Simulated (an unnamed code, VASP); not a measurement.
**Y (linear Y chain): VASP beside the unnamed code**

Wanted: the spread between two codes on one cell, functional and k mesh. The structure shown is the end of the unnamed-code relaxation below.

Main program and level: unnamed code; plane waves, with VASP 6.6.1 beside it; PBE.

## Step 1: Set-up

The cell holds 1 atom: 1 Y. Cell: a = 12.000 Å, b = 12.000 Å, c = 3.006 Å, α = 90.0°, β = 90.0°, γ = 90.0°. Vacuum lies along a and b. The structure's axis is c.

Structure file:

```
Y
1.0
    12.00000    0.00000    0.00000
     0.00000   12.00000    0.00000
     0.00000    0.00000    3.00573
Y
1
Cartesian
  6.0000 6.0000 0.0000
```

## Step 2: unnamed code: relaxation, PBE

The unnamed code runs on its default PAW (the set named soft_2) files.

This run makes the geometry at which the two programs are then compared.

Input file input.yaml:

```yaml
crystal:
  lattice:
    - [12.0, 0.0, 0.0]
    - [0.0, 12.0, 0.0]
    - [0.0, 0.0, 3.534]
  atoms:
    - { symbol: "Y", position: [0.5, 0.5, 0.0] }
kpoints:
  mp_grid: { grid: [1, 1, 23] }
scf:
  occupations: { method: fermi_dirac, width: 0.05 }
hamiltonian:
  xc: pbe
relax:
  cell: { fix: [a, b, alpha, beta, gamma] }
  max_steps: 60
```

Command:

```bash
$ dft run input.yaml --threads 8 --pin off --max-ram 16384MiB --backend cpu --events-out ev --progress --plain --runs-dir out
```

Numbers of over 12 decimals in the logs are rounded to 6 here.

Log:

```text
Engine: dft, aarch64-unknown-linux-gnu
Pseudopotentials: kind: paw
Pseudopotential: Y, paw, valence charge 11, recommended cutoff 420 eV (normal), Y.paw
Functional definition: PBE
  parameter kappa = 0.804
  parameter beta = 0.066725
  exchange = pbe_x(kappa = kappa, mu = beta*pi^2/3)
  correlation = pbe_c(beta = beta)
Crystal: 1 atoms, lattice volume = 508.896 Å³
Basis set: ecut = 420 eV, 9891 PW (Γ), exchange–correlation on 162×162×48 points (8 copies of the dense FFT grid, shifted against one another)
Bands: 10, of which v1, the nominal top of the filled ones, is band 6 counted from 1 (5 counted from 0)
Symmetry: 16 space group operations
Space group: P4/mmm (ITA 123), of the structure as read, at distance tolerance 8.0e-5 Å
k-points: 12 of 23
Non-local potential: Y, projectors of the file, l = 0: 3, l = 1: 2, l = 2: 2, l = 3: 1
PAW form: soft (Blöchl's): semilocal exchange-correlation on the pseudo side does not see the compensation charge
PAW one-centre angular grid: Y, 590 points (default); XC on 64 Gauss nodes
Initial density: superposition of atomic densities (neutral atoms: chi_scale 0, normalization atom), corrected by the library's trained network
Initial wavefunctions: pseudopotential atomic-orbital guess
Functional: x = pbe(κ = 0.804, μ = 0.219515), c = pbe(β = 0.066725)
SCF iter   1: F=—  HF=-3845.517928 eV  |F-HF|=—  |Δ(HF+E_count)|=         —  Δρ=2.71e-3  dr2=1.09e-1  ethr=1.77e-3  ⟨swp⟩=5.0  Hψ=742  notcnv=0
preconditioner: auto → LDOS  [metal: Δε(μ)=0.062 eV  Ē_g=1.563 eV  σ=0.050 eV  W_gap=0.29  n_scr=20 (ndim 8)  ℏωp=2.9 eV  f_vac=0.739  D(μ)=5.01/eV (n_scr^D=20)  β→1.0]
SCF iter   2: F=—  HF=-3845.497430 eV  |F-HF|=—  |Δ(HF+E_count)|=   2.05e-2  Δρ=9.22e-4  dr2=1.84e-2  ethr=9.92e-4  ⟨swp⟩=2.3  Hψ=261  notcnv=0
SCF iter   3: F=—  HF=-3845.496505 eV  |F-HF|=—  |Δ(HF+E_count)|=   9.25e-4  Δρ=3.49e-4  dr2=2.78e-3  ethr=1.67e-4  ⟨swp⟩=2.0  Hψ=192  notcnv=0
SCF iter   4: F=—  HF=-3845.496496 eV  |F-HF|=—  |Δ(HF+E_count)|=   9.39e-6  Δρ=1.43e-4  dr2=1.32e-4  ethr=2.53e-5  ⟨swp⟩=2.1  Hψ=144  notcnv=0
SCF iter   5: F=—  HF=-3845.496599 eV  |F-HF|=—  |Δ(HF+E_count)|=   1.03e-4  Δρ=4.06e-5  dr2=1.12e-5  ethr=1.20e-6  ⟨swp⟩=3.0  Hψ=201  notcnv=0
SCF iter   6: F=—  HF=-3845.496682 eV  |F-HF|=—  |Δ(HF+E_count)|=   8.25e-5  Δρ=1.37e-5  dr2=8.89e-7  ethr=1.02e-7  ⟨swp⟩=2.1  Hψ=151  notcnv=0
SCF iter   7: F=—  HF=-3845.496683 eV  |F-HF|=—  |Δ(HF+E_count)|=   1.29e-6  Δρ=4.79e-6  dr2=1.37e-7  ethr=9.09e-10  ⟨swp⟩=5.6  Hψ=397  notcnv=0
SCF iter   8: F=-3845.496683 eV  HF=-3845.496683 eV  |F-HF|=1.38e-8  |Δ(HF+E_count)|=   9.63e-8  Δρ=9.93e-7  dr2=4.28e-9  ethr=9.09e-10  ⟨swp⟩=4.2  Hψ=370  notcnv=0
SCF 1 converged in 8 iterations: F = -3845.496683 eV  dr2 = 4.28e-9
  greatest PAW one-centre occupation: 0.994 electrons in one spin orbital (limit 2), on the Y atom at site 0 (counted from 0), in its partial waves of l = 0
relax step   1: F+E_penalty+E_count = -3845.49668310 eV  Δ(F+E_penalty+E_count) = +0.000e0 eV  max|allowed force component| = 0.000e0 eV/Å  Δτ_max = 0.0000 Å  P = -0.255 GPa  Ω = 508.896 Å³  fix = [a, b, alpha, beta, gamma]  reactions: a -0.002, b -0.002 GPa  (8 SCF iters, dr2 threshold 1.00e-7 eV, accepted)
[...]
relax step   4: F+E_penalty+E_count = -3845.70405313 eV  Δ(F+E_penalty+E_count) = -5.742e-2 eV  max|allowed force component| = 0.000e0 eV/Å  Δτ_max = 0.0000 Å  P = -0.098 GPa  Ω = 447.916 Å³  energy of the carried Pulay correction = +7.712e-5 eV  fix = [a, b, alpha, beta, gamma]  reactions: a -0.004, b -0.004 GPa  (7 SCF iters, dr2 threshold 1.00e-7 eV, accepted)
[...]
relax step   5: F+E_penalty+E_count = -3845.71151319 eV  Δ(F+E_penalty+E_count) = -7.460e-3 eV  max|allowed force component| = 0.000e0 eV/Å  Δτ_max = 0.0000 Å  P = +0.058 GPa  Ω = 423.108 Å³  energy of the carried Pulay correction = +1.114e-4 eV  fix = [a, b, alpha, beta, gamma]  reactions: a -0.005, b -0.005 GPa  (7 SCF iters, dr2 threshold 1.00e-7 eV, accepted)
[...]
relax step   6: F+E_penalty+E_count = -3845.71796713 eV  Δ(F+E_penalty+E_count) = -6.454e-3 eV  max|allowed force component| = 0.000e0 eV/Å  Δτ_max = 0.0000 Å  P = +0.002 GPa  Ω = 432.826 Å³  energy of the carried Pulay correction = +9.773e-5 eV  fix = [a, b, alpha, beta, gamma]  reactions: a -0.004, b -0.004 GPa  (6 SCF iters, dr2 threshold 8.50e-8 eV, accepted)
[...]
relax step   7: F+E_penalty+E_count = -3845.71789066 eV  Δ(F+E_penalty+E_count) = +7.646e-5 eV  max|allowed force component| = 0.000e0 eV/Å  Δτ_max = 0.0000 Å  P = +0.002 GPa  Ω = 432.826 Å³  fix = [a, b, alpha, beta, gamma]  reactions: a -0.004, b -0.004 GPa  stress off target by 1.39e-2 GPa on what of the cell is left free  SCF on the basis re-selected at this cell (its energy is not comparable with the rows above)  (6 SCF iters)
basis re-selected at this cell: Δ(F+E_penalty+E_count) = +7.646e-5 eV, ΔP = -0.000 GPa vs the last step (what re-selecting the basis moved, of the pressure what is left beyond the Pulay correction that the steps carried, after the strain that the cell walked since its last selection, with what the two solves' SCF thresholds leave and, on support functions, any second-order correction that the steps lacked; it is no measure of the basis error at this ecutwfc). This SCF's stress stands 1.39e-2 GPa from its target on what of the cell is left free (relax.cell.stress_tol is 5.00e-2 GPa) and its largest allowed force component is 0.00e0 eV/Å (relax.f_tol is 1.00e-2 eV/Å): [rest of the remark cut]
SCF converged after 6 iterations
Free energy (F): -3845.717891 eV
Harris-Foulkes:  -3845.717891 eV  (|F-HF|=5.00e-11)
Internal energy: -3845.695416 eV  (E = F + TS)
E sigma→0 (E₀):  -3845.706653 eV
Entropy (-TS):   -0.022475 eV (-22.475 meV/atom)
Fermi energy:    -1.845081 eV
--- Per-component energies (eV) ---
  E_band       = -250.742182
  E_kinetic    = 304.597370
  E_local      = -2004.134257  (includes V_loc(G=0)·N_el)
  E_nonlocal   = 51.343033
  E_hartree    = 823.435415
  E_xc         = -170.941973
  E_vxc        = -195.855933  (∫ρ·V_xc dr)
  E_paw        = -2825.602532  (= ΣΔE_a)
  E_vpaw       = -53.563190  (= ΣTr[D̂ρ^β])
  E_aug_tail   = 0.000003  (compensation charges beyond the density's cutoff)
  E_ewald      = -24.392476
  E_smearing   = -0.022475  (= −TS)
  E_closure    = -0.000000  (closes the sum)
  Σ components = -3845.717891   (vs F -3845.717891, Δ=0.00e0)
--- Forces (eV/Å), atoms counted from 1 ---
  atom   1  Y      0.00000000     0.00000000     0.00000000
  max |Σ_I F_I| component: 0.00e0 eV/Å
--- Stress (GPa, compression-positive) ---
       -0.004433       0.000000       0.000000
        0.000000      -0.004433       0.000000
        0.000000       0.000000       0.013921
  P = ⅓ Tr σ = 0.0017 GPa (0.017 kbar)
--- Relaxed structure (6 steps of the walk, 6 accepted, 1 SCFs on fresh bases) ---
  F+E_penalty+E_count = -3845.71789066 eV   max|allowed force component| = 0.000e0 eV/Å   (the final SCF, on the basis selected at the relaxed cell)
  cell:  # Å, volume = 432.8256 Å³
    - [12.0, 0.0, 0.0]
    - [0.0, 12.0, 0.0]
    - [0.0, 0.0, 3.005733]
  atoms:
    - { symbol: Y, position: [0.5, 0.5, 0.0] }
```

Wall time 4.5 s (8 threads of Arm Neoverse V1, shared host); peak memory 0.72 GiB.

## Step 3: VASP: single point, PBE, pair 1

The same cell, functional, mesh and smearing now go to VASP, with its own data sets.

Lines of VASP's logs that name or quote its potential files are left out.

Input file INCAR:

```
SYSTEM = Y
PREC = Accurate
ENCUT = 500
EDIFF = 1E-06
NELM = 120
ISMEAR = -1
SIGMA = 0.05
LREAL = .FALSE.
ALGO = Normal
GGA = PE
NBANDS = 11
LASPH = .TRUE.
LORBIT = 11
LWAVE = .FALSE.
LCHARG = .FALSE.
ISIF = 2
GGA_COMPAT = .FALSE.
KPAR = 2
```

Input file POSCAR:

```
Y
1.0
   12.0000000000      0.0000000000      0.0000000000
    0.0000000000     12.0000000000      0.0000000000
    0.0000000000      0.0000000000      3.0057333183
Y
1
Direct
    0.5000000000      0.5000000000      0.0000000000
```

Input file KPOINTS:

```
Automatic mesh
0
Gamma
1 1 23
0 0 0
```

The projector-augmented-wave data sets are Y_sv (PBE family, release 64).

Command:

```bash
$ mpirun -np 2 vasp_std
```

Log:

```text
[banner, memory and clock lines left out]
running    2 mpi-ranks, on    1 nodes
 distrk:  each k-point on    1 cores,    2 groups
 distr:  one band on    1 cores,    1 groups

 POSCAR found type information on POSCAR Y
 POSCAR found :  1 types and       1 ions
 LDA part: xc-table for (Slater+PW92), standard interpolation
 POSCAR, INCAR and KPOINTS ok, starting setup
 FFT: planning ... GRIDC
 FFT: planning ... GRID_SOFT
 FFT: planning ... GRID
 WAVECAR not read
 entering main loop
       N       E                     dE             d eps       ncg     rms          rms(c)
DAV:   1     0.145367717481E+02    0.14537E+02   -0.47958E+03   416   0.585E+02
DAV:   2    -0.105710633370E+01   -0.15594E+02   -0.14556E+02   455   0.819E+01
DAV:   3    -0.359460389149E+01   -0.25375E+01   -0.22540E+01   407   0.226E+01
DAV:   4    -0.376404452533E+01   -0.16944E+00   -0.16189E+00   354   0.507E+00
DAV:   5    -0.377005532334E+01   -0.60108E-02   -0.60059E-02   422   0.870E-01    0.987E+00
DAV:   6    -0.354428604819E+01    0.22577E+00   -0.27458E-01   342   0.320E+00    0.573E+00
DAV:   7    -0.348305330272E+01    0.61233E-01   -0.32971E-01   340   0.390E+00    0.831E-01
DAV:   8    -0.348366342393E+01   -0.61012E-03   -0.10646E-02   323   0.730E-01    0.511E-01
DAV:   9    -0.348330478330E+01    0.35864E-03   -0.35181E-03   340   0.460E-01    0.145E-01
DAV:  10    -0.348334175558E+01   -0.36972E-04   -0.41552E-04   391   0.119E-01    0.553E-02
DAV:  11    -0.348318500838E+01    0.15675E-03   -0.36898E-04   378   0.637E-02    0.427E-02
DAV:  12    -0.348364628476E+01   -0.46128E-03   -0.52550E-04   363   0.936E-02    0.405E-02
DAV:  13    -0.348398468250E+01   -0.33840E-03   -0.82226E-05   326   0.469E-02    0.145E-02
DAV:  14    -0.348436964650E+01   -0.38496E-03   -0.13629E-04   362   0.451E-02    0.574E-03
DAV:  15    -0.348444257097E+01   -0.72924E-04   -0.67915E-06   390   0.113E-02    0.258E-03
DAV:  16    -0.348454927444E+01   -0.10670E-03   -0.96667E-06   364   0.948E-03    0.330E-03
DAV:  17    -0.348457720682E+01   -0.27932E-04   -0.32984E-06   384   0.511E-03    0.279E-03
DAV:  18    -0.348458308129E+01   -0.58745E-05   -0.14703E-06   359   0.319E-03    0.149E-03
DAV:  19    -0.348458348863E+01   -0.40734E-06   -0.12772E-07   215   0.193E-03
   1 F= -.34845835E+01 E0= -.34734977E+01  d E =-.221715E-01
```

OUTCAR, selected parts (step 3):

```text
ion  position               nearest neighbor table
   1  0.500  0.500  0.000-

  LATTYP: Found a simple tetragonal cell.
 ALAT       =    12.0000000000
 C/A-ratio  =     0.2504777765

 Subroutine GETGRP returns: Found 16 space group operations
 (whereof 16 operations were pure point group operations)

The static configuration has the point symmetry D_4h.

 Found     12 irreducible k-points:

   k-points           NKPTS =     12   k-points in BZ     NKDIM =     12   number of bands    NBANDS=     11

   dimension x,y,z NGX =    90 NGY =   90 NGZ =   24
   dimension x,y,z NGXF=   180 NGYF=  180 NGZF=   48

   ENCUT  =  500.0 eV  36.75 Ry    6.06 a.u.  21.88 21.88  5.48*2*pi/ulx,y,z

   NELECT =      11.0000    total number of electrons

 k-points in reciprocal lattice and weights: Automatic mesh
   0.00000000  0.00000000  0.00000000       0.043
   0.00000000  0.00000000  0.04347826       0.087
   0.00000000  0.00000000  0.08695652       0.087
   0.00000000  0.00000000  0.13043478       0.087
   0.00000000  0.00000000  0.17391304       0.087
   0.00000000  0.00000000  0.21739130       0.087
   0.00000000  0.00000000  0.26086957       0.087
   0.00000000  0.00000000  0.30434783       0.087
   0.00000000  0.00000000  0.34782609       0.087
   0.00000000  0.00000000  0.39130435       0.087
   0.00000000  0.00000000  0.43478261       0.087
   0.00000000  0.00000000  0.47826087       0.087

 average (electrostatic) potential at core
       1 -43.9446

 E-fermi :  -2.3218

 k-point     1 :       0.0000    0.0000    0.0000
  band No.  band energies     occupation
    ...
      2     -26.0527      2.00000
      3     -26.0527      2.00000
      4     -24.9491      2.00000
      5      -4.7359      2.00000
      6      -2.4659      1.89381
      7      -1.7595      0.00003
      8      -1.7520      0.00002
      9      -1.5485      0.00000
     10      -1.5485      0.00000
     11       0.1381      0.00000

 k-point     2 :       0.0000    0.0000    0.0435
  band No.  band energies     occupation
    ...
      2     -26.0498      2.00000
      3     -26.0498      2.00000
      4     -24.9754      2.00000
      5      -4.6717      2.00000
      6      -2.4156      1.73403
      7      -1.7379      0.00002
      8      -1.7305      0.00001
      9      -1.5467      0.00000
     10      -1.5467      0.00000
     11       0.1686      0.00000

 k-point     3 :       0.0000    0.0000    0.0870
  band No.  band energies     occupation
      1     -45.9077      2.00000
      2     -26.0413      2.00000
      3     -26.0413      2.00000
      4     -25.0518      2.00000
      5      -4.4855      2.00000
      6      -2.2625      0.46778
      7      -1.6736      0.00000
      8      -1.6666      0.00000
      9      -1.5480      0.00000
     10      -1.5480      0.00000
    ...

  Total       -0.0146521     -0.0146521      0.0164357      0.0000000     -0.0000000      0.0000000
  in kB       -0.0542374     -0.0542374      0.0608394      0.0000000     -0.0000000      0.0000000
  external PRESSURE =      -0.0158784 kB  Pullay stress =       0.0000000 kB

  energy-cutoff  :      500.00
  volume of cell :      432.83
      direct lattice vectors                 reciprocal lattice vectors
    12.000000000  0.000000000  0.000000000     0.083333333  0.000000000  0.000000000
     0.000000000 12.000000000  0.000000000     0.000000000  0.083333333  0.000000000
     0.000000000  0.000000000  3.005733318     0.000000000  0.000000000  0.332697513

 POSITION                                       TOTAL-FORCE (eV/Angst)
 -----------------------------------------------------------------------------------
      6.00000      6.00000      0.00000         0.000000      0.000000      0.000000
 -----------------------------------------------------------------------------------
    total drift:                                0.000000     -0.000000     -0.000000

  FREE ENERGIE OF THE ION-ELECTRON SYSTEM (eV)
  ---------------------------------------------------
  free  energy   TOTEN  =        -3.4845834886 eV

  energy  without entropy=       -3.4624119798  energy(sigma->0) =       -3.47349773

 total charge
# of ion       s       p       d       f       tot
--------------------------------------------------
    1        2.322   5.990   1.069   0.005   9.387

[... 3 further parts left out ...]
```

## Step 4: Side by side

Known differences besides the potentials themselves: the cutoff is 420 eV in the unnamed code and 500 eV in VASP; the unnamed code's pressure holds a Pulay correction, VASP's none. Total energies have different zeros and are not compared.

Compared:

| quantity | unnamed code | VASP | difference |
| --- | --- | --- | --- |
| pressure (GPa) | 0.00 | 0.00 | 0.00 |

## Step 5: unnamed code: relaxation, PBE

This run makes the geometry at which the two programs are then compared. The cell compared in this pair holds 433.80 Å³, against 432.83 Å³ for the pair before.

The structure compared here is the end of the unnamed-code relaxation.

input.yaml, the sections that differ from step 2:

```yaml
crystal:
  lattice:
    - [12.0, 0.0, 0.0]
    - [0.0, 12.0, 0.0]
    - [0.0, 0.0, 3.534]
  atoms:
    - { symbol: "Y", position: [0.5, 0.5, 0.0], spin: 1.0 }
magnetization:
  spin_polarized: true
hamiltonian:
  xc: pbe
  pseudopotentials: { kind: paw, source: jth }
# kpoints, scf, relax: as in step 2
```

Command:

```bash
$ dft run input.yaml --threads 8 --pin off --max-ram 16384MiB --backend cpu --events-out ev --progress --plain --runs-dir out
```

Log:

```text
[...]
-0.004424       0.000000       0.000000
        0.000000      -0.004424       0.000000
        0.000000       0.000000      -0.006934
  P = ⅓ Tr σ = -0.0053 GPa (-0.053 kbar)
--- Relaxed structure (5 steps of the walk, 5 accepted, 1 SCFs on fresh bases) ---
[...]
cell:  # Å, volume = 433.7987 Å³
    - [12.0, 0.0, 0.0]
    - [0.0, 12.0, 0.0]
    - [0.0, 0.0, 3.012491]
  atoms:
    - { symbol: Y, position: [0.5, 0.5, 0.0] }
[key lines of the parts left out:]
SCF converged after 6 iterations
Magnetization: 0.0000 μB (5.5000 up, 5.5000 down)
Free energy (F): -3841.998720 eV
Fermi energy:    -1.838896 eV
```

The job ended after 2.1 min (8 threads of Arm Neoverse V1, shared host; peak memory 2.4 GiB).

## Step 6: VASP: single point, PBE, pair 2

The same cell, functional, mesh and smearing now go to VASP, with its own data sets.

INCAR, as its differences from that of step 3:

```diff
@@ -4,3 +4,3 @@
 EDIFF = 1E-06
-NELM = 120
+NELM = 200
 ISMEAR = -1
@@ -10,4 +10,7 @@
 GGA = PE
-NBANDS = 11
+NBANDS = 12
+ISPIN = 2
+MAGMOM = 0
 LASPH = .TRUE.
+LMAXMIX = 4
 LORBIT = 11
```

POSCAR, as its differences from that of step 3:

```diff
@@ -4,3 +4,3 @@
     0.0000000000     12.0000000000      0.0000000000
-    0.0000000000      0.0000000000      3.0057333183
+    0.0000000000      0.0000000000      3.0124911168
 Y
```

KPOINTS is that of step 3.

Command:

```bash
$ mpirun -np 2 vasp_std
```

Log:

```text
[... set-up lines as in an earlier step ...]
 entering main loop
       N       E                     dE             d eps       ncg     rms          rms(c)
DAV:   1     0.146123045738E+02    0.14612E+02   -0.47019E+03   896   0.527E+02
DAV:   2    -0.109640744443E+01   -0.15709E+02   -0.14443E+02  1000   0.779E+01
DAV:   3    -0.359858083827E+01   -0.25022E+01   -0.22001E+01   876   0.194E+01
DAV:   4    -0.376186119247E+01   -0.16328E+00   -0.16140E+00   812   0.458E+00
[...]
DAV:  19    -0.348454436695E+01   -0.14622E-04   -0.82025E-07   768   0.307E-03    0.228E-03
DAV:  20    -0.348455834571E+01   -0.13979E-04   -0.29229E-06   796   0.515E-03    0.172E-03
DAV:  21    -0.348455884987E+01   -0.50416E-06   -0.14041E-07   548   0.146E-03
   1 F= -.34845588E+01 E0= -.34734100E+01  d E =-.222977E-01  mag=    -0.0001
```

Hardware: 2 MPI ranks of Intel Xeon Platinum 8375C at 2.90GHz (Ice Lake), shared host.

OUTCAR, selected parts (step 6):

```text
  Total       -0.0141143     -0.0141143     -0.0428649      0.0000000      0.0000000      0.0000000
  in kB       -0.0521293     -0.0521293     -0.1583157      0.0000000      0.0000000      0.0000000
  external PRESSURE =      -0.0875248 kB  Pullay stress =       0.0000000 kB

  FREE ENERGIE OF THE ION-ELECTRON SYSTEM (eV)
  ---------------------------------------------------
  free  energy   TOTEN  =        -3.4845588499 eV

  energy  without entropy=       -3.4622611353  energy(sigma->0) =       -3.47340999

 magnetization (x)
# of ion       s       p       d       f       tot
--------------------------------------------------
    1        0.000  -0.000  -0.000  -0.000  -0.000

[... 1 part as in an earlier step ...]

[... 3 further parts left out ...]
[key lines of the parts left out:]
E-fermi :  -2.3161
```

This run allows spin, but its moments start at zero, where symmetry between the spins tends to hold them. Its electron count is odd, so without a moment it is a metal by construction.

## Step 7: Side by side

What differs besides the data sets and the points named for the pairs above, as far as they apply: the cutoff is 900 eV in the unnamed code and 500 eV in VASP. Total energies have different zeros and are not compared.

The two programs side by side:

| quantity | unnamed code | VASP | difference |
| --- | --- | --- | --- |
| pressure (GPa) | -0.01 | -0.01 | 0.00 |

## Step 8: What came out

```yaml
difference_in_pressure_single_point_pbe_pair_1: 0.0033 GPa
difference_in_pressure_single_point_pbe_pair_2: 0.0035 GPa
```

In words: The difference in pressure is 0.0035 GPa (single point, PBE, pair 2), within the 1 GPa picked in this series as the mark of a large difference. How closely two codes agree says nothing of how well the functional describes the real material.

[Lines on the potential files, build, host, timing and source positions are cut from VASP's logs without a mark.]

[Logs are printed without paths, hosts, clocks, repeated set-up lines and the standing remarks that a program may print on its own settings, such as how far it seeks lower states.]

[Hosts, paths, dates, database ids (printed as entryN), source tags and the programs' standing remarks are cut or masked in the printed files.]

[VASP runs that did not converge can be left out without a line of their own.]
